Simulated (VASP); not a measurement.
These are PBE GGA, VASP's PBE PAW potentials (set 64) (plane waves; VASP 6.6.1) values and carry that method's errors.

The input files of a VASP run:

POSCAR:
```
AsGe215
1
   17.3510932824     0.0000000000     0.0000000000
    0.0000000000    17.3510932824    -0.0000000000
   -0.0000000000    -0.0000000000    17.3510932824
Ge As
215 1
Direct
  0.6666670000   0.0000000000   0.0000000000
  0.7500000000   0.0833330000   0.0833330000
  0.8333330000   0.1666670000   0.0000000000
  0.9166670000   0.2500000000   0.0833330000
  0.8333330000   0.0000000000   0.1666670000
  0.9166670000   0.0833330000   0.2500000000
  0.3333330000   0.0000000000   0.0000000000
  0.4166670000   0.0833330000   0.0833330000
  0.5000000000   0.1666670000   0.0000000000
  0.5833330000   0.2500000000   0.0833330000
  0.6666670000   0.3333330000   0.0000000000
  0.7500000000   0.4166670000   0.0833330000
  0.8333330000   0.5000000000   0.0000000000
  0.9166670000   0.5833330000   0.0833330000
  0.5000000000   0.0000000000   0.1666670000
  0.5833330000   0.0833330000   0.2500000000
  0.6666670000   0.1666670000   0.1666670000
  0.7500000000   0.2500000000   0.2500000000
  0.8333330000   0.3333330000   0.1666670000
  0.9166670000   0.4166670000   0.2500000000
  0.6666670000   0.0000000000   0.3333330000
  0.7500000000   0.0833330000   0.4166670000
  0.8333330000   0.1666670000   0.3333330000
  0.9166670000   0.2500000000   0.4166670000
  0.8333330000   0.0000000000   0.5000000000
  0.9166670000   0.0833330000   0.5833330000
  0.0000000000   0.0000000000   0.0000000000
  0.0833330000   0.0833330000   0.0833330000
  0.1666670000   0.1666670000   0.0000000000
  0.2500000000   0.2500000000   0.0833330000
  0.3333330000   0.3333330000   0.0000000000
  0.4166670000   0.4166670000   0.0833330000
  0.5000000000   0.5000000000   0.0000000000
  0.5833330000   0.5833330000   0.0833330000
  0.6666670000   0.6666670000   0.0000000000
  0.7500000000   0.7500000000   0.0833330000
  0.8333330000   0.8333330000   0.0000000000
  0.9166670000   0.9166670000   0.0833330000
  0.1666670000   0.0000000000   0.1666670000
  0.2500000000   0.0833330000   0.2500000000
  0.3333330000   0.1666670000   0.1666670000
  0.4166670000   0.2500000000   0.2500000000
  0.5000000000   0.3333330000   0.1666670000
  0.5833330000   0.4166670000   0.2500000000
  0.6666670000   0.5000000000   0.1666670000
  0.7500000000   0.5833330000   0.2500000000
  0.8333330000   0.6666670000   0.1666670000
  0.9166670000   0.7500000000   0.2500000000
  0.3333330000   0.0000000000   0.3333330000
  0.4166670000   0.0833330000   0.4166670000
  0.5000000000   0.1666670000   0.3333330000
  0.5833330000   0.2500000000   0.4166670000
  0.6666670000   0.3333330000   0.3333330000
  0.7500000000   0.4166670000   0.4166670000
  0.8333330000   0.5000000000   0.3333330000
  0.9166670000   0.5833330000   0.4166670000
  0.5000000000   0.0000000000   0.5000000000
  0.5833330000   0.0833330000   0.5833330000
  0.6666670000   0.1666670000   0.5000000000
  0.7500000000   0.2500000000   0.5833330000
  0.8333330000   0.3333330000   0.5000000000
  0.9166670000   0.4166670000   0.5833330000
  0.6666670000   0.0000000000   0.6666670000
  0.7500000000   0.0833330000   0.7500000000
  0.8333330000   0.1666670000   0.6666670000
  0.9166670000   0.2500000000   0.7500000000
  0.8333330000   0.0000000000   0.8333330000
  0.9166670000   0.0833330000   0.9166670000
  0.0000000000   0.3333330000   0.0000000000
  0.0833330000   0.4166670000   0.0833330000
  0.1666670000   0.5000000000   0.0000000000
  0.2500000000   0.5833330000   0.0833330000
  0.3333330000   0.6666670000   0.0000000000
  0.4166670000   0.7500000000   0.0833330000
  0.5000000000   0.8333330000   0.0000000000
  0.5833330000   0.9166670000   0.0833330000
  0.0000000000   0.1666670000   0.1666670000
  0.0833330000   0.2500000000   0.2500000000
  0.1666670000   0.3333330000   0.1666670000
  0.2500000000   0.4166670000   0.2500000000
  0.3333330000   0.5000000000   0.1666670000
  0.4166670000   0.5833330000   0.2500000000
  0.5000000000   0.6666670000   0.1666670000
  0.5833330000   0.7500000000   0.2500000000
  0.6666670000   0.8333330000   0.1666670000
  0.7500000000   0.9166670000   0.2500000000
  0.0000000000   0.0000000000   0.3333330000
  0.0833330000   0.0833330000   0.4166670000
  0.1666670000   0.1666670000   0.3333330000
  0.2500000000   0.2500000000   0.4166670000
  0.3338530000   0.3356190000   0.3342540000
  0.5016330000   0.4981000000   0.3312000000
  0.5833330000   0.5833330000   0.4166670000
  0.6666670000   0.6666670000   0.3333330000
  0.7500000000   0.7500000000   0.4166670000
  0.8333330000   0.8333330000   0.3333330000
  0.9166670000   0.9166670000   0.4166670000
  0.1666670000   0.0000000000   0.5000000000
  0.2500000000   0.0833330000   0.5833330000
  0.3333330000   0.1666670000   0.5000000000
  0.4166670000   0.2500000000   0.5833330000
  0.4992700000   0.3324840000   0.4984150000
  0.5833330000   0.4166670000   0.5833330000
  0.6666670000   0.5000000000   0.5000000000
  0.7500000000   0.5833330000   0.5833330000
  0.8333330000   0.6666670000   0.5000000000
  0.9166670000   0.7500000000   0.5833330000
  0.3333330000   0.0000000000   0.6666670000
  0.4166670000   0.0833330000   0.7500000000
  0.5000000000   0.1666670000   0.6666670000
  0.5833330000   0.2500000000   0.7500000000
  0.6666670000   0.3333330000   0.6666670000
  0.7500000000   0.4166670000   0.7500000000
  0.8333330000   0.5000000000   0.6666670000
  0.9166670000   0.5833330000   0.7500000000
  0.5000000000   0.0000000000   0.8333330000
  0.5833330000   0.0833330000   0.9166670000
  0.6666670000   0.1666670000   0.8333330000
  0.7500000000   0.2500000000   0.9166670000
  0.8333330000   0.3333330000   0.8333330000
  0.9166670000   0.4166670000   0.9166670000
  0.0000000000   0.6666670000   0.0000000000
  0.0833330000   0.7500000000   0.0833330000
  0.1666670000   0.8333330000   0.0000000000
  0.2500000000   0.9166670000   0.0833330000
  0.0000000000   0.5000000000   0.1666670000
  0.0833330000   0.5833330000   0.2500000000
  0.1666670000   0.6666670000   0.1666670000
  0.2500000000   0.7500000000   0.2500000000
  0.3333330000   0.8333330000   0.1666670000
  0.4166670000   0.9166670000   0.2500000000
  0.0000000000   0.3333330000   0.3333330000
  0.0833330000   0.4166670000   0.4166670000
  0.1666670000   0.5000000000   0.3333330000
  0.2500000000   0.5833330000   0.4166670000
  0.3333330000   0.6666670000   0.3333330000
  0.4166670000   0.7500000000   0.4166670000
  0.5000000000   0.8333330000   0.3333330000
  0.5833330000   0.9166670000   0.4166670000
  0.0000000000   0.1666670000   0.5000000000
  0.0833330000   0.2500000000   0.5833330000
  0.1666670000   0.3333330000   0.5000000000
  0.2500000000   0.4166670000   0.5833330000
  0.3320290000   0.4985060000   0.5024860000
  0.4166670000   0.5833330000   0.5833330000
  0.5000000000   0.6666670000   0.5000000000
  0.5833330000   0.7500000000   0.5833330000
  0.6666670000   0.8333330000   0.5000000000
  0.7500000000   0.9166670000   0.5833330000
  0.0000000000   0.0000000000   0.6666670000
  0.0833330000   0.0833330000   0.7500000000
  0.1666670000   0.1666670000   0.6666670000
  0.2500000000   0.2500000000   0.7500000000
  0.3333330000   0.3333330000   0.6666670000
  0.4166670000   0.4166670000   0.7500000000
  0.5000000000   0.5000000000   0.6666670000
  0.5833330000   0.5833330000   0.7500000000
  0.6666670000   0.6666670000   0.6666670000
  0.7500000000   0.7500000000   0.7500000000
  0.8333330000   0.8333330000   0.6666670000
  0.9166670000   0.9166670000   0.7500000000
  0.1666670000   0.0000000000   0.8333330000
  0.2500000000   0.0833330000   0.9166670000
  0.3333330000   0.1666670000   0.8333330000
  0.4166670000   0.2500000000   0.9166670000
  0.5000000000   0.3333330000   0.8333330000
  0.5833330000   0.4166670000   0.9166670000
  0.6666670000   0.5000000000   0.8333330000
  0.7500000000   0.5833330000   0.9166670000
  0.8333330000   0.6666670000   0.8333330000
  0.9166670000   0.7500000000   0.9166670000
  0.0000000000   0.8333330000   0.1666670000
  0.0833330000   0.9166670000   0.2500000000
  0.0000000000   0.6666670000   0.3333330000
  0.0833330000   0.7500000000   0.4166670000
  0.1666670000   0.8333330000   0.3333330000
  0.2500000000   0.9166670000   0.4166670000
  0.0000000000   0.5000000000   0.5000000000
  0.0833330000   0.5833330000   0.5833330000
  0.1666670000   0.6666670000   0.5000000000
  0.2500000000   0.7500000000   0.5833330000
  0.3333330000   0.8333330000   0.5000000000
  0.4166670000   0.9166670000   0.5833330000
  0.0000000000   0.3333330000   0.6666670000
  0.0833330000   0.4166670000   0.7500000000
  0.1666670000   0.5000000000   0.6666670000
  0.2500000000   0.5833330000   0.7500000000
  0.3333330000   0.6666670000   0.6666670000
  0.4166670000   0.7500000000   0.7500000000
  0.5000000000   0.8333330000   0.6666670000
  0.5833330000   0.9166670000   0.7500000000
  0.0000000000   0.1666670000   0.8333330000
  0.0833330000   0.2500000000   0.9166670000
  0.1666670000   0.3333330000   0.8333330000
  0.2500000000   0.4166670000   0.9166670000
  0.3333330000   0.5000000000   0.8333330000
  0.4166670000   0.5833330000   0.9166670000
  0.5000000000   0.6666670000   0.8333330000
  0.5833330000   0.7500000000   0.9166670000
  0.6666670000   0.8333330000   0.8333330000
  0.7500000000   0.9166670000   0.9166670000
  0.0000000000   0.8333330000   0.5000000000
  0.0833330000   0.9166670000   0.5833330000
  0.0000000000   0.6666670000   0.6666670000
  0.0833330000   0.7500000000   0.7500000000
  0.1666670000   0.8333330000   0.6666670000
  0.2500000000   0.9166670000   0.7500000000
  0.0000000000   0.5000000000   0.8333330000
  0.0833330000   0.5833330000   0.9166670000
  0.1666670000   0.6666670000   0.8333330000
  0.2500000000   0.7500000000   0.9166670000
  0.3333330000   0.8333330000   0.8333330000
  0.4166670000   0.9166670000   0.9166670000
  0.0000000000   0.8333330000   0.8333330000
  0.0833330000   0.9166670000   0.9166670000
  0.4165060000   0.4155210000   0.4157840000
```

**INCAR**
```
! general
SYSTEM  = AsGe215
PREC    = Normal
ENCUT   = 400   ! plane-wave cut-off (eV)
LREAL   = Auto   ! projection in real space or not
LASPH   = .TRUE.   ! aspherical one-centre terms
ISYM    = 0
NELECT  = 864.0

! electronic loop
EDIFF   = 1E-5   ! SCF stop (eV)
NELM    = 100
NELMIN  = 4
ALGO    = Fast   ! Davidson, then RMM-DIIS
LMAXMIX = 4   ! l cut-off of mixed one-centre charges

! smearing
ISMEAR  = 0
SIGMA   = 0.05   ! width (eV)

! functional
GGA     = PE   ! PBE

! ions
IBRION  = 2   ! conjugate gradients
NSW     = 50
ISIF    = 2   ! forces and stress, cell fixed
EDIFFG  = -0.03   ! ionic stop

! output
LWAVE   = .FALSE.
LCHARG  = .FALSE.
```

**KPOINTS**
```
Automatic mesh
0
Gamma
 1 1 1
0 0 0
```

POTCAR, in this order: Ge As (PBE.64 set). Program: vasp_gam.

Task: What will the output report for the largest plane-wave count and the FFT grid (NGX, NGY, NGZ)?

Result: 
```yaml
largest_plane_wave_count: 47309
FFT grid (NGX, NGY, NGZ): 90 × 90 × 90
```

The Gamma-only program vasp_gam stores only half of the plane waves within the cutoff, and the count is of that half. The cell is a supercell with a defect, built from Ge (diamond): As_Ge, charge +1. The run is not spin-polarised, so no state with unpaired spins was tried.
